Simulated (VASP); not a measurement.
# Li (Im-3m) in VASP: notebook

One crystal, Li, is run at these levels: RPBE; tasks: single point.

Everything below comes from runs of VASP 6.6.1. Logs are shortened: lines on timing, memory, paths and dates and some standing lists are left out, and cuts for length are marked.

## (1) The structure

Symmetry: Im-3m, No. 229, cubic system. Conventional cell: a = 3.570 Å, b = 3.570 Å, c = 3.570 Å, α = 90.00°, β = 90.00°, γ = 90.00°. Li (site symmetry m-3m) has 8 Li at 3.09 Å as nearest neighbours.

## (2) Single point, RPBE

INCAR reads:

```
SYSTEM = Li
PREC = Accurate
ENCUT = 520
EDIFF = 1E-6
ISMEAR = -1
SIGMA = 0.1
LREAL = .False.
LASPH = .True.
NELM = 60
ALGO = Normal
ISIF = 2
LWAVE = .False.
LCHARG = .False.
GGA = RP
NBANDS = 8
```

KPOINTS reads:

```
regular mesh
0
Gamma
  21 21 21
  0 0 0
```

POSCAR reads:

```
Li
1.0
   -1.7848735943      1.7848735943      1.7848735943
    1.7848735943     -1.7848735943      1.7848735943
    1.7848735943      1.7848735943     -1.7848735943
Li
1
Direct
    0.0000000000      0.0000000000      0.0000000000
```

Potentials or basis: VASP PAW PBE potentials, release 64 (Li_sv).

On the command line:

```
> cat potpaw_PBE.64/Li_sv/POTCAR > POTCAR
> mpirun -np 1 vasp_std > vasp.out
```

OUTCAR:

```text
SYSTEM = Li
   PREC = Accurate
   ENCUT = 520
   EDIFF = 1E-6
   ISMEAR = -1
   LREAL = .False.
   LASPH = .True.
   NELM = 60
   ISIF = 2
   GGA = RP

 ion  position               nearest neighbor table
   1  0.000  0.000  0.000-

  LATTYP: Found a body centered cubic cell.
 ALAT       =     3.5697471886

  Lattice vectors:

 A1 = (  -1.7848735943,   1.7848735943,   1.7848735943)
 A2 = (   1.7848735943,  -1.7848735943,   1.7848735943)
 A3 = (   1.7848735943,   1.7848735943,  -1.7848735943)

Analysis of symmetry for initial positions (statically):
=====================================================================
 Subroutine PRICEL returns:
 Original cell was already a primitive cell.

 Routine SETGRP: Setting up the symmetry group for a
 body centered cubic supercell.

 Subroutine GETGRP returns: Found 48 space group operations
 (whereof 48 operations were pure point group operations)
 out of a pool of 48 trial point group operations.

The static configuration has the point symmetry O_h .

Analysis of symmetry for dynamics (positions and initial velocities):
=====================================================================
 Subroutine PRICEL returns:
 Original cell was already a primitive cell.

 Routine SETGRP: Setting up the symmetry group for a
 body centered cubic supercell.

 Subroutine GETGRP returns: Found 48 space group operations
 (whereof 48 operations were pure point group operations)
 out of a pool of 48 trial point group operations.

The dynamic configuration has the point symmetry O_h .

 Subroutine INISYM returns: Found 48 space group operations
 (whereof 48 operations are pure point group operations),
 and found     1 'primitive' translations

----------------------------------------------------------------------------------------

                                     Primitive cell

  volume of cell :      22.7448

  direct lattice vectors                    reciprocal lattice vectors
    -1.784873594  1.784873594  1.784873594     0.000000000  0.280131883  0.280131883
     1.784873594 -1.784873594  1.784873594     0.280131883  0.000000000  0.280131883
     1.784873594  1.784873594 -1.784873594     0.280131883  0.280131883  0.000000000

  length of vectors
     3.091491750  3.091491750  3.091491750     0.396166307  0.396166307  0.396166307

  position of ions in fractional coordinates (direct lattice)
     0.000000000  0.000000000  0.000000000

  ion indices of the primitive-cell ions
[... 70 lines left out ...]
   LSORBIT =      F    spin-orbit coupling
   LASPH  =      T    aspherical Exc in radial PAW
   ENCUT  =  520.0 eV  38.22 Ry    6.18 a.u.   5.75  5.75  5.75*2*pi/ulx,y,z
   NELM   =     60;   NELMIN=  2; NELMDL= -5     # of ELM steps
   EDIFF  = 0.1E-05   stopping-criterion for ELM
   LREAL  =      F    real-space projection
   EDIFFG = 0.1E-04   stopping-criterion for IOM
   NSW    =      0    number of steps for IOM
   IBRION =     -1    ionic relax: 0-MD 1-quasi-New 2-CG
   NFREE  =      0    steps in history (QN), initial steepest desc. (CG)
   ISIF   =      2    stress and relaxation
   ISYM   =      2    0-nonsym 1-usesym 2-fastsym
   POTIM  = 0.5000    time-step for ionic-motion
   TEBEG  =    0.0;   TEEND  =   0.0 temperature during run
   PSTRESS=    0.0 pullay stress
   NELECT =       3.0000    total number of electrons
   NUPDOWN=      -1.0000    fix difference up-down
   EMIN   =  10.00;   EMAX   =-10.00  energy-range for DOS
   EFERMI =   0.00;   METHOD = LEGACY
   ISMEAR =    -1;   SIGMA  =   0.10  broadening in eV -4-tet -1-fermi 0-gaus
   EFERMI_NEDOS =   21; number of points for ismear=-14 and -15
   IALGO  =     38    algorithm
   IMIX   =      4    mixing-type and parameters
     AMIX     =   0.40;   BMIX     =  1.00
     AMIX_MAG =   1.60;   BMIX_MAG =  1.00
  volume/ion in A,a.u.               =      22.74       153.49
  Fermi-wavevector in a.u.,A,eV,Ry     =   0.833338  1.574780  9.448593  0.694452
  Thomas-Fermi vector in A             =   1.946545
   LORBIT       =      0    0 simple, 1 ext, 2 COOP (PROOUT), +10 PAW based schemes
   GGA     = RP    functional components
   LHFCALC =     F    Hartree Fock is set to
   AEXX    =    0.0000 exact exchange contribution
   IVDW    =     0    specifies the selected vdW correction
   LEPSILON=     F    determine dielectric tensor
   LRPA    =     F    only Hartree local field effects (RPA)
 non-spin polarized calculation
  energy-cutoff  :      520.00
  volume of cell :       22.74
 maximum number of plane-waves:       629
   NGX = 11   NGY = 11   NGZ = 11

 number of electron       3.0000004 magnetization

 Free energy of the ion-electron system (eV)
  ---------------------------------------------------
  ext. energy  EPLUGINS =         0.00000000
  ---------------------------------------------------
  free energy    TOTEN  =        -1.81468602 eV

  energy without entropy =       -1.79812785  energy(sigma->0) =       -1.80640693

 E-fermi :   0.3838     XC(G=0):  -6.7391

 val. band max:        0.3561966019   @ k =   0.2381   0.1905   0.0952
 cond. band min:       0.4074940842   @ k =   0.2857   0.1429   0.0952
 fundamental gap:      0.0512974823
 Fermi energy:         0.3838255463

 k-point     1 :       0.0000    0.0000    0.0000
  band No.  band energies     occupation
      1     -46.5465      2.00000
      2      -3.0387      2.00000
      3      14.0346      0.00000
      4      14.0346      0.00000
      5      14.0346      0.00000
      6      18.3528      0.00000
      7      18.3532      0.00000
      8      18.3532      0.00000
[... 243 lines left out ...]
 k-point    24 :       0.1905    0.0952    0.0000
  band No.  band energies     occupation
      1     -46.5405      2.00000
      2      -1.8848      2.00000
      3       8.8335      0.00000
      4      10.5592      0.00000
      5      11.9312      0.00000
      6      15.7623      0.00000
      7      16.0446      0.00000
      8      18.6530      0.00000

 [... further k-points ...]
[... 5 lines left out ...]
  --------------------------------------------------------------------------------------
  -------------------------------------------------------------------------------------
  Total       -0.1393547     -0.1393547     -0.1393547      0.0000000      0.0000000     -0.0000000
  in kB       -9.8163425     -9.8163425     -9.8163425      0.0000000      0.0000000     -0.0000000
  external PRESSURE =      -9.8163425 kB  Pullay stress =       0.0000000 kB

 VOLUME and BASIS-vectors are now :
 -----------------------------------------------------------------------------
  energy-cutoff  :      520.00
  volume of cell :       22.74
      direct lattice vectors                 reciprocal lattice vectors
    -1.784873594  1.784873594  1.784873594     0.000000000  0.280131883  0.280131883
     1.784873594 -1.784873594  1.784873594     0.280131883  0.000000000  0.280131883
     1.784873594  1.784873594 -1.784873594     0.280131883  0.280131883  0.000000000

 POSITION                                       TOTAL-FORCE (eV/Angst)
 -----------------------------------------------------------------------------------
      0.00000      0.00000      0.00000         0.000000     -0.000000     -0.000000
 -----------------------------------------------------------------------------------
    total drift:                               -0.000000      0.000000      0.000000

  FREE ENERGIE OF THE ION-ELECTRON SYSTEM (eV)
  ---------------------------------------------------
  free  energy   TOTEN  =        -1.8146860192 eV

  energy  without entropy=       -1.7981278451  energy(sigma->0) =       -1.80640693
```

stdout:

```text
POSCAR found type information on POSCAR Li
 POSCAR found :  1 types and       1 ions
 scaLAPACK will be used
 -----------------------------------------------------------------------------
|                                                                             |
|                                                                             |
|     You enforced a specific xc type in the INCAR file but a different       |
|     I HOPE YOU KNOW WHAT YOU ARE DOING!                                     |
|                                                                             |
 -----------------------------------------------------------------------------

 LDA part: xc-table for (Slater+PW92), standard interpolation
 POSCAR, INCAR and KPOINTS ok, starting setup
 FFT: planning ... GRIDC
 FFT: planning ... GRID_SOFT
 FFT: planning ... GRID
 WAVECAR not read
 entering main loop
```

It took 69 s on 1 thread of AMD EPYC 7R13, shared host; peak memory 0.13 GiB.

What came out:

- Free energy: -1.8147 eV
- Band gap on the k mesh: none (metal or under the smearing width)

Caveat: the cutoff is under 1.25 times the usual one of these potentials, so pressure, stress and relaxed cells hold a basis-set (Pulay) error; the PAW data sets were made with another functional, which shifts forces and pressure a little.

## (3) Single point, RPBE

This run uses another cell than the first one, of 23.59 Å³/atom, 1.037 times its volume.

INCAR reads:

```
  ALGO = Normal
  EDIFF = 1E-6
  ENCUT = 520
  GGA = RP
  ISIF = 2
  ISMEAR = -1
  LASPH = T
  LCHARG = F
  LREAL = F
  LWAVE = F
  NBANDS = 8
  NELM = 80
  PREC = Accurate
  SIGMA = 0.1
```

KPOINTS reads:

```
k-points
0
Gamma
  21 21 21
```

POSCAR reads:

```
Li
1.0
   -1.8066424909      1.8066424909      1.8066424909
    1.8066424909     -1.8066424909      1.8066424909
    1.8066424909      1.8066424909     -1.8066424909
Li
1
Direct
    0.0000000000      0.0000000000      0.0000000000
```

Potentials or basis: VASP PAW PBE potentials, release 64 (Li_sv).

On the command line:

```
> cat potpaw_PBE.64/Li_sv/POTCAR > POTCAR
> mpirun -np 1 vasp_std > vasp.out
```

Wall time 92 s (1 thread of AMD EPYC 7R13, shared host); peak memory 0.13 GiB.

The run converged. Its results:

| Property | Result |
| --- | --- |
| Free energy | -1.8092 eV |
| Band gap on the k mesh | none (metal or under the smearing width) |

Levels at points of the mesh, in eV from the Fermi level:
| k point | band 1 | band 2 | band 3 | band 4 | band 5 |
| --- | --- | --- | --- | --- | --- |
| (0.00, 0.00, 0.00) | -47.00 | -3.37 | 13.29 | 13.29 | 13.29 |

Caveat: the cutoff is under 1.25 times the usual one of these potentials, so pressure, stress and relaxed cells hold a basis-set (Pulay) error; the PAW data sets were made with another functional, which shifts forces and pressure a little.
